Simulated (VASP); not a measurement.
Calculation: PBEsol GGA, VASP's PBE PAW potentials (set 64) (plane waves; VASP).

Input for VASP

File KPOINTS:
```
kpoints
0
gamma
6 6 6
0 0 0
```

File POSCAR:
```
BeBr2
5.2903160
 -0.5417106108   0.9999999105   0.5221237422
  0.5417106108  -0.9999999105   0.5221237422
  0.5417106108   0.9999999105  -0.5221237422
Be Br
2 4
Cart
  0.5417106108   0.9999999105  -0.2610618711
  0.5417106108   0.9999999105   0.2610618711
  0.2263950523   0.2262554725   0.0000000000
  0.3153155585   0.7737444379   0.5221237422
  0.2263950523  -0.2262554725   0.5221237422
  0.3153155585   1.2262553830  -0.0000000000
```

INCAR:
```
! general
SYSTEM   = BeBr2
PREC     = Accurate
ENCUT    = 400
LREAL    = .FALSE.
LASPH    = .TRUE.

! electronic loop
EDIFF    = 1E-8
NELM     = 100
ALGO     = Normal
LMAXMIX  = 4

! smearing
ISMEAR   = 0
SIGMA    = 0.01

! functional
GGA      = PS

! ions
IBRION   = 8
NSW      = 1

! output
LWAVE    = .FALSE.
LCHARG   = .FALSE.

! other
LEPSILON = .TRUE.
```

POTCAR, in this order: Be Br (PBE.64 set). Program: vasp_std.

Output of the run:

**OSZICAR**
```
...
  Degree of freedom:   1/  6
       N       E                     dE             d eps       ncg     rms          rms(c)
RMM:   1    -0.110648286429E-01   -0.11065E-01   -0.47459E-03  6729   0.672E-01
RMM:   2    -0.875784570011E-02    0.23070E-02   -0.11459E-03  4808   0.198E-01    0.105E-01
RMM:   3    -0.866558327888E-02    0.92262E-04   -0.18857E-04  4877   0.587E-02    0.566E-02
RMM:   4    -0.866736424431E-02   -0.17810E-05   -0.10712E-04  4840   0.457E-02    0.122E-02
RMM:   5    -0.866619215181E-02    0.11721E-05   -0.71550E-06  4875   0.145E-02    0.290E-03
RMM:   6    -0.866392068515E-02    0.22715E-05   -0.45301E-07  4879   0.306E-03    0.166E-03
RMM:   7    -0.866255796824E-02    0.13627E-05   -0.27988E-07  4351   0.230E-03    0.152E-04
RMM:   8    -0.866269259572E-02   -0.13463E-06   -0.45503E-08  4888   0.442E-04    0.931E-05
RMM:   9    -0.866280468693E-02   -0.11209E-06   -0.26083E-08  4572   0.246E-04    0.353E-05
RMM:  10    -0.866285229815E-02   -0.47611E-07   -0.10944E-08  4766   0.940E-05    0.114E-05
RMM:  11    -0.866286537491E-02   -0.13077E-07   -0.23659E-08  4796   0.473E-05    0.717E-06
RMM:  12    -0.866285955397E-02    0.58209E-08   -0.34879E-08  4962   0.257E-05    0.293E-06
 Linear response progress:
  Degree of freedom:   2/  6
       N       E                     dE             d eps       ncg     rms          rms(c)
RMM:   1    -0.111185866507E-01   -0.11119E-01   -0.45351E-03  6728   0.673E-01
RMM:   2    -0.882255086394E-02    0.22960E-02   -0.11372E-03  4781   0.198E-01    0.106E-01
RMM:   3    -0.872267018758E-02    0.99881E-04   -0.19793E-04  4859   0.596E-02    0.569E-02
RMM:   4    -0.871834965138E-02    0.43205E-05   -0.11330E-04  4825   0.466E-02    0.125E-02
RMM:   5    -0.871458713495E-02    0.37625E-05   -0.39371E-06  4865   0.153E-02    0.295E-03
RMM:   6    -0.871203422726E-02    0.25529E-05    0.10739E-06  4750   0.354E-03    0.166E-03
RMM:   7    -0.871046815259E-02    0.15661E-05   -0.36619E-08  4323   0.284E-03    0.213E-04
RMM:   8    -0.871063794115E-02   -0.16979E-06    0.27607E-08  4809   0.630E-04    0.139E-04
RMM:   9    -0.871086132395E-02   -0.22338E-06    0.77725E-09  4476   0.456E-04    0.469E-05
RMM:  10    -0.871091092888E-02   -0.49605E-07   -0.12236E-08  4865   0.108E-04    0.177E-05
RMM:  11    -0.871091499617E-02   -0.40673E-08   -0.13787E-08  4887   0.583E-05    0.120E-05
 Linear response progress:
  Degree of freedom:   3/  6
       N       E                     dE             d eps       ncg     rms          rms(c)
RMM:   1    -0.118176992943E-01   -0.11818E-01   -0.29268E-03  6789   0.712E-01
RMM:   2    -0.912229660583E-02    0.26954E-02   -0.13136E-03  4824   0.212E-01    0.134E-01
RMM:   3    -0.899843172300E-02    0.12386E-03   -0.29207E-04  4865   0.715E-02    0.679E-02
RMM:   4    -0.901633746194E-02   -0.17906E-04   -0.14798E-04  4836   0.513E-02    0.153E-02
RMM:   5    -0.902710824285E-02   -0.10771E-04   -0.20313E-05  4850   0.177E-02    0.408E-03
RMM:   6    -0.902497420201E-02    0.21340E-05   -0.10628E-06  4887   0.268E-03    0.219E-03
RMM:   7    -0.902538567634E-02   -0.41147E-06   -0.28956E-07  4676   0.317E-03    0.346E-04
RMM:   8    -0.902554540574E-02   -0.15973E-06    0.41230E-08  4853   0.512E-04    0.139E-04
RMM:   9    -0.902572659856E-02   -0.18119E-06   -0.97365E-08  4807   0.319E-04    0.348E-05
RMM:  10    -0.902573573098E-02   -0.91324E-08   -0.73874E-09  4887   0.797E-05    0.216E-05
 Linear response progress:
  Degree of freedom:   4/  6
       N       E                     dE             d eps       ncg     rms          rms(c)
RMM:   1    -0.151234637737E+00   -0.15123E+00    0.71957E-02  5890   0.205E+00
RMM:   2    -0.149506784638E+00    0.17279E-02   -0.30831E-03  4674   0.293E-01    0.956E-02
RMM:   3    -0.149668114621E+00   -0.16133E-03   -0.22757E-04  4882   0.676E-02    0.496E-02
RMM:   4    -0.149863730155E+00   -0.19562E-03   -0.11647E-04  4875   0.449E-02    0.128E-02
RMM:   5    -0.149853588002E+00    0.10142E-04   -0.11099E-05  4895   0.143E-02    0.456E-03
RMM:   6    -0.149871314047E+00   -0.17726E-04   -0.69484E-07  4896   0.411E-03    0.247E-03
RMM:   7    -0.149873319943E+00   -0.20059E-05   -0.17931E-07  4896   0.203E-03    0.692E-04
RMM:   8    -0.149871396503E+00    0.19234E-05   -0.50660E-08  4854   0.692E-04    0.259E-04
RMM:   9    -0.149871722066E+00   -0.32556E-06   -0.21335E-08  4715   0.409E-04    0.994E-05
RMM:  10    -0.149871866801E+00   -0.14473E-06   -0.30172E-10  4813   0.165E-04    0.429E-05
RMM:  11    -0.149871895532E+00   -0.28730E-07    0.41654E-09  4864   0.119E-04    0.919E-06
RMM:  12    -0.149871881712E+00    0.13820E-07   -0.42440E-09  4990   0.908E-05    0.459E-06
RMM:  13    -0.149871896321E+00   -0.14609E-07   -0.53359E-08  5106   0.828E-05    0.141E-06
RMM:  14    -0.149871892084E+00    0.42364E-08   -0.28093E-09  4870   0.797E-05    0.550E-07
 Linear response progress:
  Degree of freedom:   5/  6
       N       E                     dE             d eps       ncg     rms          rms(c)
RMM:   1    -0.152369911831E+00   -0.15237E+00    0.71856E-02  5854   0.205E+00
RMM:   2    -0.150633091176E+00    0.17368E-02   -0.29629E-03  4649   0.292E-01    0.960E-02
RMM:   3    -0.150795369883E+00   -0.16228E-03   -0.22487E-04  4875   0.677E-02    0.496E-02
RMM:   4    -0.150990914850E+00   -0.19554E-03   -0.12146E-04  4872   0.460E-02    0.129E-02
RMM:   5    -0.150977371940E+00    0.13543E-04   -0.11660E-05  4890   0.148E-02    0.453E-03
RMM:   6    -0.150994340479E+00   -0.16969E-04   -0.65763E-07  4894   0.420E-03    0.254E-03
RMM:   7    -0.150996833573E+00   -0.24931E-05   -0.17785E-07  4887   0.238E-03    0.753E-04
RMM:   8    -0.150994495120E+00    0.23385E-05   -0.12869E-07  4777   0.820E-04    0.292E-04
RMM:   9    -0.150994809940E+00   -0.31482E-06   -0.94564E-08  4716   0.561E-04    0.129E-04
RMM:  10    -0.150994915111E+00   -0.10517E-06   -0.79574E-08  4769   0.226E-04    0.558E-05
RMM:  11    -0.150994906647E+00    0.84642E-08   -0.69327E-08  4849   0.155E-04    0.145E-05
 Linear response progress:
  Degree of freedom:   6/  6
       N       E                     dE             d eps       ncg     rms          rms(c)
RMM:   1    -0.149983340317E+00   -0.14998E+00    0.89242E-02  9052   0.206E+00
RMM:   2    -0.148879482772E+00    0.11039E-02   -0.31963E-03  7422   0.306E-01    0.814E-02
RMM:   3    -0.149106521929E+00   -0.22704E-03   -0.32968E-04  8003   0.767E-02    0.431E-02
RMM:   4    -0.149352619391E+00   -0.24610E-03   -0.14754E-04  7893   0.493E-02    0.126E-02
RMM:   5    -0.149311963850E+00    0.40656E-04   -0.91934E-06  8026   0.139E-02    0.390E-03
RMM:   6    -0.149332001167E+00   -0.20037E-04   -0.75093E-07  8030   0.380E-03    0.164E-03
RMM:   7    -0.149327338158E+00    0.46630E-05   -0.75189E-08  8058   0.116E-03    0.335E-04
RMM:   8    -0.149326020608E+00    0.13176E-05   -0.32679E-08  8065   0.336E-04    0.948E-05
RMM:   9    -0.149325780047E+00    0.24056E-06   -0.34360E-08  7981   0.266E-04    0.673E-05
RMM:  10    -0.149326021024E+00   -0.24098E-06   -0.44572E-08  7837   0.143E-04    0.294E-05
RMM:  11    -0.149325978097E+00    0.42927E-07   -0.56500E-08  7973   0.114E-04    0.486E-06
RMM:  12    -0.149326028439E+00   -0.50342E-07   -0.10206E-07  8402   0.102E-04    0.293E-06
RMM:  13    -0.149326017408E+00    0.11031E-07   -0.65482E-08  8440   0.978E-05    0.126E-06
RMM:  14    -0.149326019490E+00   -0.20812E-08   -0.83446E-08  7699   0.949E-05    0.587E-07
 Linear response finished
```

**OUTCAR**
```
------------------------ aborting loop because EDIFF is reached ----------------------------------------

 HEAD OF MICROSCOPIC STATIC DIELECTRIC TENSOR (INDEPENDENT PARTICLE, excluding Hartree and local field effects)
 ------------------------------------------------------
           3.346299     0.000000     0.000000
           0.000000     3.368910     0.000000
           0.000000     0.000000     3.628636
 ------------------------------------------------------

 MACROSCOPIC STATIC DIELECTRIC TENSOR (including local field effects in DFT)
 ------------------------------------------------------
           2.812177     0.000000     0.000000
           0.000000     2.857836     0.000000
           0.000000     0.000000     3.264569
 ------------------------------------------------------

 PIEZOELECTRIC TENSOR (including local field effects)  for field in x, y, z        (e  Angst)
          XX          YY          ZZ          XY          YZ          ZX
  --------------------------------------------------------------------------------
  x     0.00000     0.00000     0.00000     0.00000     0.00000     0.00000
  y     0.00000     0.00000     0.00000     0.00000     0.00000     0.00000
  z     0.00000     0.00000     0.00000     0.00000     0.00000     0.00000

 PIEZOELECTRIC TENSOR (including local field effects)  for field in x, y, z        (C/m^2)
          XX          YY          ZZ          XY          YZ          ZX
  --------------------------------------------------------------------------------
  x     0.00000     0.00000     0.00000     0.00000     0.00000     0.00000
  y     0.00000     0.00000     0.00000     0.00000     0.00000     0.00000
  z     0.00000     0.00000     0.00000     0.00000     0.00000     0.00000

 BORN EFFECTIVE CHARGES (including local field effects) (in |e|, cummulative output)
 ---------------------------------------------------------------------------------
 ion    1
    1     1.19024     0.00000     0.00000
    2     0.00000     1.20390     0.00000
    3     0.00000     0.00000     2.25277
 ion    2
    1     1.19024     0.00000     0.00000
    2     0.00000     1.20390     0.00000
    3     0.00000     0.00000     2.25277
 ion    3
    1    -0.59512    -0.36745     0.00000
    2    -0.38776    -0.60195     0.00000
    3     0.00000     0.00000    -1.12638
 ion    4
    1    -0.59512    -0.36745     0.00000
    2    -0.38776    -0.60195     0.00000
    3     0.00000     0.00000    -1.12638
 ion    5
    1    -0.59512     0.36745     0.00000
    2     0.38776    -0.60195     0.00000
    3     0.00000     0.00000    -1.12638
 ion    6
    1    -0.59512     0.36745     0.00000
    2     0.38776    -0.60195     0.00000
    3     0.00000     0.00000    -1.12638

   1 f  =   17.864688 THz   112.247142 2PiTHz  595.901834 cm-1    73.882378 meV
             X         Y         Z           dx          dy          dz
      0.000000  0.000000  1.381100     0.000000    0.000000    0.695939
      0.000000  0.000000  4.143299     0.000000    0.000000   -0.695939
      1.197701  1.196963 -0.000000     0.064528    0.060583    0.000000
      1.668119  4.093353  2.762200    -0.064528   -0.060583   -0.000000
      1.197701 -1.196963  2.762200    -0.064528    0.060583    0.000000
      1.668119  6.487278  0.000000     0.064528   -0.060583    0.000000

   2 f  =   15.672383 THz    98.472488 2PiTHz  522.774434 cm-1    64.815740 meV
             X         Y         Z           dx          dy          dz
      0.000000  0.000000  1.381100    -0.000000    0.679887    0.000000
      0.000000  0.000000  4.143299    -0.000000    0.679887    0.000000
      1.197701  1.196963 -0.000000    -0.076429   -0.114173   -0.000000
      1.668119  4.093353  2.762200    -0.076429   -0.114173    0.000000
      1.197701 -1.196963  2.762200     0.076429   -0.114173   -0.000000
      1.668119  6.487278  0.000000     0.076429   -0.114173   -0.000000

   3 f  =   15.476736 THz    97.243200 2PiTHz  516.248341 cm-1    64.006608 meV
             X         Y         Z           dx          dy          dz
      0.000000  0.000000  1.381100     0.679304    0.000000   -0.000000
      0.000000  0.000000  4.143299     0.679304    0.000000   -0.000000
      1.197701  1.196963 -0.000000    -0.114055   -0.079151    0.000000
      1.668119  4.093353  2.762200    -0.114055   -0.079151   -0.000000
      1.197701 -1.196963  2.762200    -0.114055    0.079151   -0.000000
      1.668119  6.487278  0.000000    -0.114055    0.079151    0.000000

   4 f  =   13.126735 THz    82.477706 2PiTHz  437.860733 cm-1    54.287788 meV
             X         Y         Z           dx          dy          dz
      0.000000  0.000000  1.381100    -0.000000    0.000000    0.687967
      0.000000  0.000000  4.143299     0.000000   -0.000000    0.687967
      1.197701  1.196963 -0.000000     0.000000    0.000000   -0.115544
      1.668119  4.093353  2.762200    -0.000000   -0.000000   -0.115544
      1.197701 -1.196963  2.762200    -0.000000    0.000000   -0.115544
      1.668119  6.487278  0.000000    -0.000000   -0.000000   -0.115544

   5 f  =   11.810895 THz    74.210042 2PiTHz  393.969049 cm-1    48.845915 meV
             X         Y         Z           dx          dy          dz
      0.000000  0.000000  1.381100     0.688730    0.000000    0.000000
      0.000000  0.000000  4.143299    -0.688730   -0.000000    0.000000
      1.197701  1.196963 -0.000000    -0.000000    0.000000    0.113250
      1.668119  4.093353  2.762200    -0.000000   -0.000000   -0.113250
      1.197701 -1.196963  2.762200     0.000000    0.000000   -0.113250
      1.668119  6.487278  0.000000    -0.000000   -0.000000    0.113250

   6 f  =   11.784037 THz    74.041287 2PiTHz  393.073158 cm-1    48.734838 meV
             X         Y         Z           dx          dy          dz
      0.000000  0.000000  1.381100    -0.000000    0.688967   -0.000000
      0.000000  0.000000  4.143299     0.000000   -0.688967   -0.000000
      1.197701  1.196963 -0.000000    -0.000000   -0.000000    0.112528
      1.668119  4.093353  2.762200    -0.000000   -0.000000   -0.112528
      1.197701 -1.196963  2.762200     0.000000   -0.000000    0.112528
      1.668119  6.487278  0.000000     0.000000    0.000000   -0.112528
...
```
(Selected blocks of OUTCAR.)

File OUTCAR:
```
 val. band max:       -0.8682456946   @ k =  -0.3333   0.3333   0.1667

 cond. band min:       4.3030258423   @ k =   0.0000   0.0000   0.0000


 Fermi energy:        -0.7700284824

 k-point     1 :       0.0000    0.0000    0.0000
  band No.  band energies     occupation
      1     -15.0599      2.00000
      2     -14.2831      2.00000
      3     -14.1354      2.00000
      4     -14.1049      2.00000
      5      -4.8493      2.00000
      6      -4.4667      2.00000
      7      -4.2294      2.00000
      8      -3.2763      2.00000
      9      -2.9986      2.00000
     10      -2.8399      2.00000
     11      -2.6714      2.00000
     12      -2.4737      2.00000
     13      -1.3623      2.00000
     14      -1.2047      2.00000
     15      -1.1272      2.00000
     16      -1.0907      2.00000
     17       4.3030      0.00000
     18       4.5761      0.00000
     19       6.0113      0.00000
     20       6.2441      0.00000

 k-point     2 :       0.1667    0.0000   -0.0000
  band No.  band energies     occupation
      1     -15.0064      2.00000
      2     -14.3308      2.00000
      3     -14.1430      2.00000
      4     -14.1153      2.00000
      5      -4.8104      2.00000
      6      -4.6924      2.00000
      7      -3.8603      2.00000
      8      -3.5106      2.00000
      9      -3.2704      2.00000
     10      -2.5917      2.00000
     11      -2.3322      2.00000
     12      -2.3319      2.00000
     13      -1.6780      2.00000
     14      -1.3113      2.00000
     15      -1.1460      2.00000
     16      -1.1430      2.00000
     17       4.7577      0.00000
     18       4.8888      0.00000
     19       5.7027      0.00000
     20       6.1416      0.00000

 k-point     3 :       0.3333    0.0000    0.0000
  band No.  band energies     occupation
      1     -14.8600      2.00000
      2     -14.4663      2.00000
      3     -14.1560      2.00000
      4     -14.1383      2.00000
      5      -4.7839      2.00000
...
```

Without a dispersion term in the relaxation, distances and binding between the weakly bound layers, chains or molecules are unreliable, and so is what depends on them.

The structure comes from a computed database's BeBr2 entry (Ibam); how it stands against other phases isn't given here. It was relaxed first.
